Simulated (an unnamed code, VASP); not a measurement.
# AgW2 (W-Ag-W stack, (100) layers) in two plane-wave programs, part 2 of 2

Aim: how closely do two programs agree when they are given the same cell, functional and k mesh? The cell is taken from a series of runs on this material, whose earlier steps may have relaxed, scaled, displaced or heated it; both programs get it as it stands.

VASP 6.6.1 and the unnamed code.

So far: The starting structure; VASP: zone-centre phonons, PBEsol.

### 3. The unnamed code: zone-centre phonons, PBEsol

Level of this step: the unnamed code beside VASP: Kohn-Sham DFT, plane waves, PBEsol (unnamed code).

The unnamed code runs on its PAW soft_1 files.

The same cell, functional, mesh and smearing now go to the unnamed code, which takes its cutoff from its data sets.

File input.yaml:

```yaml
crystal:
  lattice:
    - [2.5649567768, 0.0, 0.0]
    - [0.0, 2.5649567768, 0.0]
    - [0.0, 0.0, 32.9832163078]
  atoms:
    - { symbol: W, position: [0.0, 0.0, 0.1585495987] }
    - { symbol: Ag, position: [0.5, 0.5, 0.2287527065] }
    - { symbol: W, position: [0.0, 0.0, 0.2989558144] }
  periodic: [true, true, false]
kpoints:
  mp_grid: { grid: [16, 16, 1] }
hamiltonian:
  xc: pbesol
  pseudopotentials: { kind: paw, paw: { folder: soft_1 }, xc_functional: pbe }
scf:
  occupations: { method: fermi_dirac, width: 0.1 }
output:
  eigenvalues: true
phonons:
  method: dfpt
  qpoints:
    - [0, 0, 0]
    - [0.0, 0.0625, 0.0]
    - [0.0, 0.1875, 0.0]
    - [0.0, 0.3125, 0.0]
    - [0.0, 0.4375, 0.0]
```

The run is started by

```console
$ dft run input.yaml --threads 4 --pin off --max-ram 12288MiB --backend cpu --events-out ev --progress --plain --runs-dir out
```

Numbers of over 12 decimals in the logs are rounded to 6 here.

Log:

```text
Warning: crystal.symmetry: narrowed to the stabiliser of the run's FFT grids — unitary ops 16 → 8. A phonons.method: dfpt run fills in the rows of the dynamical matrix that it does not solve by its symmetry operations, which is exact only for operations that map its FFT grids onto themselves: filled in by any other, the frequencies could depend on the order in which like atoms are typed, or, by more than the grids' own error, on where the crystal sits among the grids' points. Excluded: 8 operations. The run can therefore solve more perturbations, solve them on more k-points, or both, and cost more. [rest of the remark cut]
Engine: dft, aarch64-unknown-linux-gnu
Pseudopotentials: kind: paw
Pseudopotential: W, paw, valence charge 14, recommended cutoff 420 eV (normal), soft_1/W.paw
Pseudopotential: Ag, paw, valence charge 19, recommended cutoff 420 eV (normal), soft_1/Ag.paw
Functional definition: PBEsol
  exchange = pbesol_x
  correlation = pbesol_c
Crystal: 3 atoms, lattice volume = 216.997 Å³
Basis set: ecut = 420 eV, 4291 PW (Γ), exchange–correlation on 36×36×450 points (8 copies of the dense FFT grid, shifted against one another)
Bands: 29, of which v1, the nominal top of the filled ones, is band 24 counted from 1 (23 counted from 0)
Symmetry: 16 space group operations
k-points: 45 of 256 (irreducible under 8 space group operations)
Non-local potential: W, projectors of the file, l = 0: 3, l = 1: 2, l = 2: 2, l = 3: 1
Non-local potential: Ag, projectors of the file, l = 0: 3, l = 1: 2, l = 2: 2, l = 3: 1
PAW form: soft (Blöchl's): semilocal exchange-correlation on the pseudo side does not see the compensation charge
PAW frozen core: W, regenerated for the run's functional, and the local potential with it (the file was generated under x = pbe(κ = 0.804, μ = 0.219515), c = pbe(β = 0.066725))
PAW frozen core: Ag, regenerated for the run's functional, and the local potential with it (the file was generated under x = pbe(κ = 0.804, μ = 0.219515), c = pbe(β = 0.066725))
PAW one-centre angular grid: W, 590 points (default); XC on 64 Gauss nodes
PAW one-centre angular grid: Ag, 590 points (default); XC on 64 Gauss nodes
Initial density: superposition of atomic densities (neutral atoms: chi_scale 0, normalization atom)
Initial wavefunctions: pseudopotential atomic-orbital guess
Functional: x = pbesol(κ = 0.804, μ = 0.123457), c = pbesol(β = 0.046)
SCF iter   1: F=—  HF=-28034.849246 eV  |F-HF|=—  |Δ(HF+E_count)|=         —  Δρ=6.25e-2  dr2=1.52e1  ethr=3.10e-3  ⟨swp⟩=14.3  Hψ=10276  notcnv=0
preconditioner: auto → LDOS  [metal: Δε(μ)=0.032 eV  Ē_g=5.306 eV  σ=0.100 eV  W_gap=0.08  n_scr=22 (ndim 8)  ℏωp=12.1 eV  f_vac=0.718  D(μ)=3.43/eV (n_scr^D=16)  β→1.0]
SCF iter   2: F=—  HF=-28033.694934 eV  |F-HF|=—  |Δ(HF+E_count)|=    1.15e0  Δρ=2.64e-2  dr2=6.69e0  ethr=3.10e-3  ⟨swp⟩=4.7  Hψ=4052  notcnv=0
SCF iter   3: F=—  HF=-28032.750938 eV  |F-HF|=—  |Δ(HF+E_count)|=   9.44e-1  Δρ=1.15e-2  dr2=3.87e-1  ethr=3.10e-3  ⟨swp⟩=4.3  Hψ=3811  notcnv=0
SCF iter   4: F=—  HF=-28032.660410 eV  |F-HF|=—  |Δ(HF+E_count)|=   9.05e-2  Δρ=2.99e-3  dr2=4.37e-2  ethr=8.23e-4  ⟨swp⟩=3.6  Hψ=3448  notcnv=0
SCF iter   5: F=—  HF=-28032.655003 eV  |F-HF|=—  |Δ(HF+E_count)|=   5.41e-3  Δρ=1.21e-3  dr2=8.95e-3  ethr=9.30e-5  ⟨swp⟩=2.6  Hψ=2323  notcnv=0
SCF iter   6: F=—  HF=-28032.653788 eV  |F-HF|=—  |Δ(HF+E_count)|=   1.22e-3  Δρ=3.25e-4  dr2=8.08e-4  ethr=1.90e-5  ⟨swp⟩=2.9  Hψ=2239  notcnv=0
SCF iter   7: F=—  HF=-28032.653728 eV  |F-HF|=—  |Δ(HF+E_count)|=   5.98e-5  Δρ=4.34e-5  dr2=1.20e-5  ethr=1.72e-6  ⟨swp⟩=3.4  Hψ=2565  notcnv=0
SCF iter   8: F=—  HF=-28032.653741 eV  |F-HF|=—  |Δ(HF+E_count)|=   1.26e-5  Δρ=1.35e-5  dr2=6.25e-7  ethr=2.56e-8  ⟨swp⟩=4.2  Hψ=3429  notcnv=0
SCF iter   9: F=—  HF=-28032.653722 eV  |F-HF|=—  |Δ(HF+E_count)|=   1.83e-5  Δρ=5.06e-6  dr2=4.68e-8  ethr=1.33e-9  ⟨swp⟩=4.0  Hψ=3236  notcnv=0
SCF iter  10: F=—  HF=-28032.653722 eV  |F-HF|=—  |Δ(HF+E_count)|=   7.69e-9  Δρ=7.39e-7  dr2=1.14e-9  ethr=9.96e-11  ⟨swp⟩=3.6  Hψ=3126  notcnv=0
SCF iter  11: F=—  HF=-28032.653722 eV  |F-HF|=—  |Δ(HF+E_count)|=   8.24e-9  Δρ=1.62e-7  dr2=4.57e-11  ethr=2.43e-12  ⟨swp⟩=4.4  Hψ=3354  notcnv=0
SCF iter  12: F=-28032.653722 eV  HF=-28032.653722 eV  |F-HF|=9.09e-11  |Δ(HF+E_count)|=  2.44e-10  Δρ=3.09e-8  dr2=1.53e-12  ethr=1.00e-12  ⟨swp⟩=15.9  Hψ=10831  notcnv=0
SCF 1 converged in 12 iterations: F = -28032.653722 eV  dr2 = 1.53e-12
  greatest PAW one-centre occupation: 1.001 electrons in one spin orbital (limit 2), on the Ag atom at site 1 (counted from 0), in its partial waves of l = 0
NSCF: frozen V_eff on 45 k-points
NSCF: frozen V_eff on 81 k-points
DFPT response loops at q = (0, 0, 0) (fractional): preconditioner auto → none (partly filled bands, converged f_vac=0.724); β = 0.50; Broyden in place of MSR1
NSCF: frozen V_eff on 288 k-points
DFPT response loops at q = (0, 0.0625, 0) (fractional): mixed as the last ones told, above
NSCF: frozen V_eff on 288 k-points
DFPT response loops at q = (0, 0.1875, 0) (fractional): mixed as the last ones told, above
NSCF: frozen V_eff on 288 k-points
DFPT response loops at q = (0, 0.3125, 0) (fractional): mixed as the last ones told, above
NSCF: frozen V_eff on 288 k-points
DFPT response loops at q = (0, 0.4375, 0) (fractional): mixed as the last ones told, above
SCF converged after 12 iterations
Free energy (F): -28032.653722 eV
Harris-Foulkes:  -28032.653722 eV  (|F-HF|=9.09e-11)
Internal energy: -28032.587266 eV  (E = F + TS)
E sigma→0 (E₀):  -28032.620494 eV
Entropy (-TS):   -0.066457 eV (-22.152 meV/atom)
Fermi energy:    -5.601596 eV
--- Per-component energies (eV) ---
  E_band       = -1621.607448
  E_kinetic    = 1311.188995
  E_local      = -189364.750942  (includes V_loc(G=0)·N_el)
  E_nonlocal   = -9.456072
  E_hartree    = 93964.089159
  E_xc         = -687.831363
  E_vxc        = -660.555574  (∫ρ·V_xc dr)
  E_paw        = -20788.946169  (= ΣΔE_a)
  E_vpaw       = -826.213101  (= ΣTr[D̂ρ^β])
  E_aug_tail   = 0.000682  (compensation charges beyond the density's cutoff)
  E_ewald      = 87542.351990
  E_core_change = 0.766456  (= ΣΔE_core)
  E_smearing   = -0.066457  (= −TS)
  E_closure    = -0.000000  (closes the sum)
  Σ components = -28032.653722   (vs F -28032.653722, Δ=0.00e0)
--- Band table (eV; the first three rows and the last of 45) ---
  k-point 0: bands = [... 20 lower, -9.4262, -8.7512, -7.6755, -6.2943, -5.4519, -2.5419, -2.5419, -2.2353, ... 1 higher]
  k-point 1: bands = [... 20 lower, -9.3229, -8.8115, -7.5266, -6.3057, -5.5926, -2.6783, -2.5083, -2.2176, ... 1 higher]
  k-point 2: bands = [... 20 lower, -8.9791, -8.8250, -7.1558, -6.3522, -5.9931, -2.9671, -2.4135, -2.1666, ... 1 higher]
  k-point 44: bands = [... 20 lower, -7.5643, -6.2575, -6.2575, -3.9417, -3.3801, -0.2667, -0.2667, 2.9973, ... 1 higher]
--- Phonons (Γ-DFPT): 6 representative perturbations + reference (Σ response iterations 27) ---
  ASR residual: 1.010e-3 → 0.000e0 eV/Å²; symmetrization residual: 1.349e-5 eV/Å²
  The last average, over the group as it would stand without the narrowing to the FFT grids, took up to 6.242e-6 eV/Å² of the zone centre's force constants
  ASR residual per site (eV/Å²): 9.85e-4 1.29e-4 1.01e-3
  Γ frequencies (cm⁻¹): 0.00 0.00 0.00 48.59 48.59 90.26 94.09 94.09 170.68
  non-analytic LO–TO correction: not included (Born effective charges unavailable; polar crystals: no LO–TO splitting at Γ)
--- Phonons (arbitrary-q DFPT): 5 explicit q-points ---
  q = [0, 0, 0] (of the zone-centre solve; hermiticity 3.02e-6, symmetrization 2.04e-12, taken by the last average 6.99e-7): -0.00 -0.00 0.00 48.59 48.59 90.26 94.09 94.09 170.68
  q = [0, 0.0625, 0] (9 solved perturbations on 144 of 256 k-point pairs; hermiticity 2.41e-6, symmetrization 1.92e-9, taken by the last average 1.31e-6): -13.85 10.01 45.79 45.83 65.55 88.44 93.08 109.64 169.52
  q = [0, 0.1875, 0] (9 solved perturbations on 144 of 256 k-point pairs; hermiticity 6.10e-6, symmetrization 1.78e-9, taken by the last average 1.22e-6): -37.59 18.11 42.02 83.70 85.54 119.48 125.31 166.05 175.42
  q = [0, 0.3125, 0] (9 solved perturbations on 144 of 256 k-point pairs; hermiticity 3.12e-6, symmetrization 6.18e-10, taken by the last average 6.52e-7): -38.95 -14.81 68.28 73.36 90.01 133.11 165.94 179.37 240.90
  q = [0, 0.4375, 0] (9 solved perturbations on 144 of 256 k-point pairs; hermiticity 2.44e-6, symmetrization 4.43e-10, taken by the last average 4.13e-7): -77.79 -77.69 48.90 102.18 102.32 118.66 171.18 177.12 279.47
  sum rule: each row above includes the acoustic sum rule's correction from the zone centre's row sums; it moved no ω² by more than (1.22 cm⁻¹)²
```

Run time: 16 min. Hardware: 4 threads of Arm Neoverse V1, shared host; peak memory 2.1 GiB.

In the SCF lines HF is the Harris–Foulkes energy and dr2 the Hartree energy of the density residual, in eV; the loop may stop once dr2 is under the threshold and the program's other checks hold. Hψ counts applications of the Hamiltonian.

### 4. Comparison

Known differences besides the potentials themselves: the unnamed code cuts the interaction across the vacuum, VASP repeats the sheet without a dipole correction; the data sets hold 47 valence electrons in the unnamed code (on its PAW soft_1 files) and 23 in VASP; the cutoff is 420 eV in the unnamed code and 600 eV in VASP; the unnamed code makes its cores anew for this functional, VASP keeps those of its PBE data sets. Total energies have different zeros and are not compared.

Compared:

```
                  quantity  unnamed  VASP  difference
optical mode 1 to 2 (cm⁻¹)    48.6   48.4        +0.2
     optical mode 3 (cm⁻¹)    90.3   89.5     +0.81 %
optical mode 4 to 5 (cm⁻¹)    94.1   93.4     +0.75 %
     optical mode 6 (cm⁻¹)   170.7  169.3     +0.82 %
```

Modes are paired by rising frequency, not by their patterns, so a pair may set unlike modes beside each other; they are those without the splitting of longitudinal modes. Where the cell holds vacuum, a pressure given here is an average over it and none of the material.

### 5. Results

| Quantity | Value |
| --- | --- |
| r.m.s. difference of the optical zone-centre modes, each program's sorted by frequency (zone-centre phonons, PBEsol) | 0.77 cm⁻¹ |
| difference in optical mode 6 (zone-centre phonons, PBEsol) | +0.8 % |

In words: The r.m.s. difference of the optical zone-centre modes, each program's sorted by frequency is 0.77 cm⁻¹ (zone-centre phonons, PBEsol). The data sets hold unlike numbers of valence electrons (47 in the unnamed code and 23 in VASP), so part of the differences may come from the potentials. Among the rows given in per cent, the largest difference of the zone-centre phonons, PBEsol pair is in optical mode 6, +0.8 %. How closely two codes agree says nothing of how well the functional describes the real material.

[Lines on the potential files, build, host, timing and source positions are cut from VASP's logs without a mark.]

[Logs are printed without paths, hosts, clocks, repeated set-up lines and the standing remarks that a program may print on its own settings, such as how far it seeks lower states.]

[Hosts, paths, dates, database ids (printed as entryN), source tags and the programs' standing remarks are cut or masked in the printed files.]

[VASP runs that did not converge can be left out without a line of their own.]
